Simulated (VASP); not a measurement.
A VASP calculation is set up with these files.

### POSCAR
```
TeO2
5.4132060
  1.0000000000   0.0000000000   0.0000000000
  0.0000000000   1.0386264628   0.0000000000
  0.0000000000   0.0000000000   2.2723302974
Te O
8 16
Cartesian
  0.5229800000   0.1249052184   0.8715522856
  0.4770200000   0.9137212444   1.4007780118
  0.9770200000   0.9137212444   2.0077174343
  0.0229800000   0.1249052184   0.2646128631
  0.0229800000   0.3944080130   1.4007780118
  0.9770200000   0.6442184498   0.8715522856
  0.4770200000   0.6442184498   0.2646128631
  0.5229800000   0.3944080130   2.0077174343
  0.7206700000   0.4278413988   0.7608670768
  0.2793300000   0.6107850640   1.5114632206
  0.7793300000   0.6107850640   1.8970322255
  0.2206700000   0.4278413988   0.3752980719
  0.2206700000   0.0914718326   1.5114632206
  0.7793300000   0.9471546302   0.7608670768
  0.2793300000   0.9471546302   0.3752980719
  0.7206700000   0.0914718326   1.8970322255
  0.3583800000   0.6917771555   2.2099321075
  0.6416200000   0.3468493072   0.0623981900
  0.1416200000   0.3468493072   1.0737669587
  0.8583800000   0.6917771555   1.1985633387
  0.8583800000   0.8661625386   0.0623981900
  0.1416200000   0.1724639241   2.2099321075
  0.6416200000   0.1724639241   1.1985633387
  0.3583800000   0.8661625386   1.0737669587
```

INCAR:
```
! general
SYSTEM =TeO2
PREC   =Accurate
ENCUT  =400
LREAL  =Auto
LASPH  =.TRUE.

! electronic loop
EDIFF  =1E-6
NELM   =100
ALGO   =Normal
LMAXMIX=4

! smearing
ISMEAR =0
SIGMA  =0.01

! functional
GGA    =PS

! ions
ISIF   =2

! output
LWAVE  =.FALSE.
LCHARG =.FALSE.
```

File KPOINTS:
```
Automatic mesh
0
Gamma
3 3 1
0.5 0.5 0.5
```

POTCAR, in this order: Te O (PBE.64 set). Program: vasp_std.

**Question.** Translate this PBEsol calculation to the unnamed code.

**Answer.** One equivalent input (not run):
Unnamed-code input:
```yaml
crystal:
  lattice:
    - [5.4132060, 0.0000000, 0.0000000]
    - [0.0000000, 5.6222990, 0.0000000]
    - [0.0000000, 0.0000000, 12.3005920]
  atoms:
    - { symbol: Te, position: [0.5229800, 0.1202600, 0.3835500] }
    - { symbol: Te, position: [0.4770200, 0.8797400, 0.6164500] }
    - { symbol: Te, position: [0.9770200, 0.8797400, 0.8835500] }
    - { symbol: Te, position: [0.0229800, 0.1202600, 0.1164500] }
    - { symbol: Te, position: [0.0229800, 0.3797400, 0.6164500] }
    - { symbol: Te, position: [0.9770200, 0.6202600, 0.3835500] }
    - { symbol: Te, position: [0.4770200, 0.6202600, 0.1164500] }
    - { symbol: Te, position: [0.5229800, 0.3797400, 0.8835500] }
    - { symbol: O, position: [0.7206700, 0.4119300, 0.3348400] }
    - { symbol: O, position: [0.2793300, 0.5880700, 0.6651600] }
    - { symbol: O, position: [0.7793300, 0.5880700, 0.8348400] }
    - { symbol: O, position: [0.2206700, 0.4119300, 0.1651600] }
    - { symbol: O, position: [0.2206700, 0.0880700, 0.6651600] }
    - { symbol: O, position: [0.7793300, 0.9119300, 0.3348400] }
    - { symbol: O, position: [0.2793300, 0.9119300, 0.1651600] }
    - { symbol: O, position: [0.7206700, 0.0880700, 0.8348400] }
    - { symbol: O, position: [0.3583800, 0.6660500, 0.9725400] }
    - { symbol: O, position: [0.6416200, 0.3339500, 0.0274600] }
    - { symbol: O, position: [0.1416200, 0.3339500, 0.4725400] }
    - { symbol: O, position: [0.8583800, 0.6660500, 0.5274600] }
    - { symbol: O, position: [0.8583800, 0.8339500, 0.0274600] }
    - { symbol: O, position: [0.1416200, 0.1660500, 0.9725400] }
    - { symbol: O, position: [0.6416200, 0.1660500, 0.5274600] }
    - { symbol: O, position: [0.3583800, 0.8339500, 0.4725400] }
kpoints:
  mp_grid: { grid: [3, 3, 1], shift: [0.5, 0.5, 0.5] }
hamiltonian:
  xc: pbesol
  pseudopotentials: { kind: paw }
scf:
  occupations: { method: gaussian, width: 0.01 }
  max_iter: 100
output: { forces: true, stress: true, eigenvalues: true }
```
What does not carry over: each code has its own PAW files, so the cut-off isn't converted (ENCUT is set for VASP's; basis.ecutwfc is left out, and the unnamed code then takes the one that its files recommend); the unnamed code stops its SCF on the density residual and VASP on the energy change (EDIFF).

The structure comes from a computed database's TeO2 entry; how it stands against other phases isn't given here. The cell was not relaxed at this level. The k-mesh is coarse (spacing up to 0.51 per Å, 2π included), so the numbers may not be converged in it.
